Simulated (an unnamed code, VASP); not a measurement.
**Si3C in two plane-wave programs**

Aim: how closely do two programs agree when they are given the same cell, functional and k mesh? The cell is generated by rule, not measured, and may not be a known phase. The two relaxations start from unlike cells of this crystal (the structure described is the unnamed code's start), so only their ends are compared.

Calculated with the unnamed code; plane waves, with VASP 6.6.1 beside it; LDA.

### 1. The structure

Symmetry: R-3m, No. 166, trigonal system. Conventional cell: a = 7.022 Å, b = 7.022 Å, c = 8.600 Å, α = 90.00°, β = 90.00°, γ = 120.00°. Nearest to C lie 3 Si at 2.15 Å and 1 C at 2.15 Å. Nearest to Si lie 3 Si at 2.15 Å and 1 C at 2.15 Å. Farther neighbours are not listed.

Coordinates:

```
C Si
1.0
     4.96500    0.00000    0.00000
     0.00000    4.96500    0.00000
     0.00000    0.00000    4.96500
C Si
2 6
Direct
  0.00000 0.00000 0.00000
  0.25000 0.25000 0.25000
  0.50000 0.50000 0.00000
  0.50000 0.00000 0.50000
  0.00000 0.50000 0.50000
  0.75000 0.75000 0.25000
  0.75000 0.25000 0.75000
  0.25000 0.75000 0.75000
```

### 2. VASP: relaxation of cell and atoms, LDA, pair 1

The relaxed volume is the usual yardstick between codes: in a stiff, nearly cubic crystal its relative difference is about their pressure difference at one cell divided by the bulk modulus.

Lines of VASP's logs that name or quote its potential files are left out.

Input file INCAR:

```
SYSTEM = Si3C
PREC = Accurate
ENCUT = 600
EDIFF = 1E-07
NELM = 120
ISMEAR = 0
SIGMA = 0.02
LREAL = .FALSE.
ALGO = Normal
GGA = CA
NBANDS = 24
LORBIT = 11
LWAVE = .FALSE.
LCHARG = .FALSE.
ISIF = 3
IBRION = 2
NSW = 80
EDIFFG = -0.005
LASPH = .TRUE.
GGA_COMPAT = .FALSE.
NELMIN = 4
KPAR = 2
```

Input file POSCAR:

```
Si3C
1.0
    5.0733282358      0.1489862739      0.1489862739
    0.1489862739      5.0733282358      0.1489862739
    0.1489862739      0.1489862739      5.0733282358
C Si
2 6
Direct
    0.9458108968      0.9458108968      0.9458108968
    0.3041891032      0.3041891032      0.3041891032
    0.4801707147      0.4801707147      0.0325044605
    0.4801707147      0.0325044605      0.4801707147
    0.0325044605      0.4801707147      0.4801707147
    0.7698292853      0.7698292853      0.2174955395
    0.7698292853      0.2174955395      0.7698292853
    0.2174955395      0.7698292853      0.7698292853
```

Input file KPOINTS:

```
Automatic mesh
0
Gamma
6 6 6
0 0 0
```

Potentials, in the order of the species: C and Si (LDA family, release 64).

Command:

```sh
mpirun -np 2 vasp_std
```

Numbers of over 12 decimals in the logs are rounded to 6 here.

The program printed:

```text
[banner, memory and clock lines left out]
running    2 mpi-ranks, on    1 nodes
 distrk:  each k-point on    1 cores,    2 groups
 distr:  one band on    1 cores,    1 groups

 POSCAR found type information on POSCAR C Si
 POSCAR found :  2 types and       8 ions
 LDA part: xc-table for (Slater(with rela. corr.)+CA(PZ))
 , standard interpolation
 POSCAR, INCAR and KPOINTS ok, starting setup
 FFT: planning ... GRIDC
 FFT: planning ... GRID_SOFT
 FFT: planning ... GRID
 WAVECAR not read
 entering main loop
       N       E                     dE             d eps       ncg     rms          rms(c)
DAV:   1     0.809394914404E+02    0.80939E+02   -0.14000E+04  1536   0.126E+03
DAV:   2    -0.496584878359E+02   -0.13060E+03   -0.12143E+03  1984   0.184E+02
DAV:   3    -0.584587440829E+02   -0.88003E+01   -0.86299E+01  2016   0.468E+01
DAV:   4    -0.586723649666E+02   -0.21362E+00   -0.21339E+00  1920   0.874E+00
DAV:   5    -0.586779549207E+02   -0.55900E-02   -0.55878E-02  2064   0.136E+00    0.153E+01
DAV:   6    -0.537992979909E+02    0.48787E+01   -0.23547E+01  2016   0.268E+01    0.845E+00
DAV:   7    -0.535645245236E+02    0.23477E+00   -0.39298E+00  1712   0.108E+01    0.461E+00
DAV:   8    -0.534478642404E+02    0.11666E+00   -0.90829E-01  1944   0.458E+00    0.154E+00
DAV:   9    -0.534080728326E+02    0.39791E-01   -0.12606E-01  2008   0.213E+00    0.415E-01
DAV:  10    -0.534104874940E+02   -0.24147E-02   -0.33763E-02  1920   0.858E-01    0.151E-01
DAV:  11    -0.534102824465E+02    0.20505E-03   -0.15174E-03  1984   0.222E-01    0.617E-02
DAV:  12    -0.534102695907E+02    0.12856E-04   -0.20759E-04  1968   0.810E-02    0.373E-02
DAV:  13    -0.534102629981E+02    0.65926E-05   -0.13958E-05  2088   0.199E-02    0.135E-02
DAV:  14    -0.534102608589E+02    0.21393E-05   -0.51708E-06  1936   0.117E-02    0.432E-03
DAV:  15    -0.534102606722E+02    0.18661E-06   -0.71507E-07  1992   0.504E-03    0.217E-03
DAV:  16    -0.534102606823E+02   -0.10087E-07   -0.15037E-07  1384   0.221E-03
   1 F= -.53410261E+02 E0= -.53409803E+02  d E =-.534103E+02
 curvature:   0.00 expect dE= 0.000E+00 dE for cont linesearch  0.000E+00
 trial: gam= 0.00000 g(F)=  0.886E-05 g(S)=  0.565E-04 ort = 0.000E+00 (trialstep = 0.100E+01)
 search vector abs. value=  0.653E-04
 bond charge predicted
       N       E                     dE             d eps       ncg     rms          rms(c)
DAV:   1    -0.534102863384E+02   -0.25666E-04   -0.14708E-03  1760   0.212E-01    0.310E-02
DAV:   2    -0.534102646088E+02    0.21730E-04   -0.84600E-05  2024   0.560E-02    0.186E-02
DAV:   3    -0.534102566924E+02    0.79163E-05   -0.18323E-05  1976   0.217E-02    0.776E-03
DAV:   4    -0.534102556349E+02    0.10575E-05   -0.40838E-06  2120   0.111E-02    0.308E-03
DAV:   5    -0.534102554117E+02    0.22320E-06   -0.85435E-07  1984   0.556E-03    0.996E-04
DAV:   6    -0.534102554167E+02   -0.49486E-08   -0.23289E-07  1416   0.245E-03
   2 F= -.53410255E+02 E0= -.53409798E+02  d E =0.526567E-05
 trial-energy change:    0.000005  1 .order    0.000005   -0.000065    0.000076
 step:   0.4638(harm=  0.4638)  dis= 0.00007  next Energy=   -53.410276 (dE=-0.151E-04)
 bond charge predicted
       N       E                     dE             d eps       ncg     rms          rms(c)
DAV:   1    -0.534102847574E+02   -0.29346E-04   -0.42326E-04  1752   0.113E-01    0.168E-02
DAV:   2    -0.534102783365E+02    0.64209E-05   -0.24384E-05  2016   0.301E-02    0.102E-02
DAV:   3    -0.534102760349E+02    0.23016E-05   -0.53556E-06  2000   0.117E-02    0.425E-03
DAV:   4    -0.534102757274E+02    0.30753E-06   -0.11971E-06  2112   0.601E-03    0.167E-03
DAV:   5    -0.534102756606E+02    0.66742E-07   -0.22920E-07  1392   0.300E-03
   3 F= -.53410276E+02 E0= -.53409818E+02  d E =-.149783E-04
 curvature:  -0.23 expect dE=-0.845E-06 dE for cont linesearch -0.128E-11
 trial: gam= 0.05605 g(F)=  0.115E-05 g(S)=  0.250E-05 ort =-0.190E-07 (trialstep = 0.893E+00)
 search vector abs. value=  0.385E-05
 reached required accuracy - stopping structural energy minimisation
```

From OUTCAR (step 2):

```text
ion  position               nearest neighbor table
   1  0.946  0.946  0.946-   6 1.82   7 1.82   8 1.82
   2  0.304  0.304  0.304-   3 1.82   4 1.82   5 1.82
   3  0.480  0.480  0.033-   2 1.82   7 2.34   8 2.34   6 2.41   5 3.12   4 3.12
   4  0.480  0.033  0.480-   2 1.82   6 2.34   8 2.34   7 2.41   5 3.12   3 3.12
   5  0.033  0.480  0.480-   2 1.82   6 2.34   7 2.34   8 2.41   4 3.12   3 3.12
   6  0.770  0.770  0.217-   1 1.82   4 2.34   5 2.34   3 2.41   7 3.12   8 3.12
   7  0.770  0.217  0.770-   1 1.82   3 2.34   5 2.34   4 2.41   6 3.12   8 3.12
   8  0.217  0.770  0.770-   1 1.82   3 2.34   4 2.34   5 2.41   6 3.12   7 3.12

  LATTYP: Found a trigonal (rhomboedric) cell.
 ALAT       =     5.0777015674
 COS(alpha) =     0.0594929327

 Subroutine GETGRP returns: Found 12 space group operations
 (whereof  6 operations were pure point group operations)

The static configuration has the point symmetry C_3v.
 The point group associated with its full space group is D_3d.

 Found     32 irreducible k-points:

   k-points           NKPTS =     32   k-points in BZ     NKDIM =     32   number of bands    NBANDS=     24

   dimension x,y,z NGX =    42 NGY =   42 NGZ =   42
   dimension x,y,z NGXF=    84 NGYF=   84 NGZF=   84

   ENCUT  =  600.0 eV  44.10 Ry    6.64 a.u.  10.14 10.14 10.14*2*pi/ulx,y,z

   NELECT =      32.0000    total number of electrons

 k-points in reciprocal lattice and weights: Automatic mesh
   0.00000000  0.00000000  0.00000000       0.005
   0.16666667  0.00000000  0.00000000       0.028
   0.33333333  0.00000000  0.00000000       0.028
   0.50000000  0.00000000  0.00000000       0.014
   0.16666667  0.16666667  0.00000000       0.028
   0.33333333  0.16666667  0.00000000       0.056
   0.50000000  0.16666667  0.00000000       0.056
  -0.33333333  0.16666667  0.00000000       0.056
  -0.16666667  0.16666667  0.00000000       0.028
[...]
-0.33333333  0.50000000  0.33333333       0.028
   0.50000000  0.50000000  0.50000000       0.005

 average (electrostatic) potential at core
       1 -52.4689       2 -52.4689       3 -84.6388       4 -84.6388       5 -84.6388
       6 -84.6388       7 -84.6388       8 -84.6388

 E-fermi :   5.9536

 k-point     1 :       0.0000    0.0000    0.0000
  band No.  band energies     occupation
    ...
     12       2.8389      2.00000
     13       3.8762      2.00000
     14       4.2289      2.00000
     15       5.2848      2.00000
     16       5.2848      2.00000
     17       6.8043      0.00000
     18       7.3671      0.00000
     19       7.3671      0.00000
     20       7.6285      0.00000
     21       7.6285      0.00000
    ...

 k-point     2 :       0.1667    0.0000    0.0000
  band No.  band energies     occupation
    ...
     12       3.0370      2.00000
     13       3.5834      2.00000
     14       4.3215      2.00000
     15       4.9720      2.00000
     16       4.9912      2.00000
     17       6.6056      0.00000
     18       7.3040      0.00000
     19       7.8288      0.00000
     20       8.0390      0.00000
     21       8.4061      0.00000
    ...

 k-point     3 :       0.3333    0.0000    0.0000
  band No.  band energies     occupation
    ...
     12       3.0912      2.00000
     13       3.1323      2.00000
     14       3.8105      2.00000
     15       4.4991      2.00000
     16       4.9817      2.00000
     17       6.4453      0.00000
     18       7.4504      0.00000
     19       8.1471      0.00000
     20       9.0621      0.00000
     21       9.1982      0.00000
    ...

  Total        0.0076791      0.0076791      0.0076791      0.0062871      0.0062871      0.0062871
  in kB        0.0944880      0.0944880      0.0944880      0.0773605      0.0773605      0.0773605
  external PRESSURE =       0.0944880 kB  Pullay stress =       0.0000000 kB

  energy-cutoff  :      600.00
  volume of cell :      130.21
      direct lattice vectors                 reciprocal lattice vectors
     5.072841070  0.149411459  0.149411459     0.197460984 -0.005649465 -0.005649465
     0.149411459  5.072841070  0.149411459    -0.005649465  0.197460984 -0.005649465
     0.149411459  0.149411459  5.072841070    -0.005649465 -0.005649465  0.197460984

 POSITION                                       TOTAL-FORCE (eV/Angst)
 -----------------------------------------------------------------------------------
      5.08059      5.08059      5.08059         0.001459      0.001459      0.001459
      1.63399      1.63399      1.63399        -0.001459     -0.001459     -0.001459
      2.51236      2.51236      0.30844         0.000630      0.000630     -0.001016
      2.51236      0.30844      2.51236         0.000630     -0.001016      0.000630
      0.30844      2.51236      2.51236        -0.001016      0.000630      0.000630
      4.05281      4.05281      1.33329        -0.000630     -0.000630      0.001016
      4.05281      1.33329      4.05281        -0.000630      0.001016     -0.000630
      1.33329      4.05281      4.05281         0.001016     -0.000630     -0.000630
 -----------------------------------------------------------------------------------
    total drift:                               -0.000000     -0.000000     -0.000000

  FREE ENERGIE OF THE ION-ELECTRON SYSTEM (eV)
  ---------------------------------------------------
  free  energy   TOTEN  =       -53.4102756606 eV

  energy  without entropy=      -53.4093601518  energy(sigma->0) =      -53.40981791

 reached required accuracy - stopping structural energy minimisation

 total charge
# of ion       s       p       d       tot
------------------------------------------
    1        0.855   1.605   0.000   2.459
    2        0.855   1.605   0.000   2.459
    3        0.753   0.974   0.000   1.728
    4        0.753   0.974   0.000   1.728
    5        0.753   0.974   0.000   1.728
    6        0.753   0.974   0.000   1.728
    7        0.753   0.974   0.000   1.728
    8        0.753   0.974   0.000   1.728
--------------------------------------------------
tot          6.230   9.055   0.000  15.285

[... 3 further parts left out ...]
```

The run keeps the 12 symmetry operations of its start, so it cannot find a distortion of lower symmetry.

[end of part 1 of 2]

[Lines on the potential files, build, host, timing and source positions are cut from VASP's logs without a mark.]

[Logs are printed without paths, hosts, clocks, repeated set-up lines and the standing remarks that a program may print on its own settings, such as how far it seeks lower states.]

[Hosts, paths, dates, database ids (printed as entryN), source tags and the programs' standing remarks are cut or masked in the printed files.]

[VASP runs that did not converge can be left out without a line of their own.]
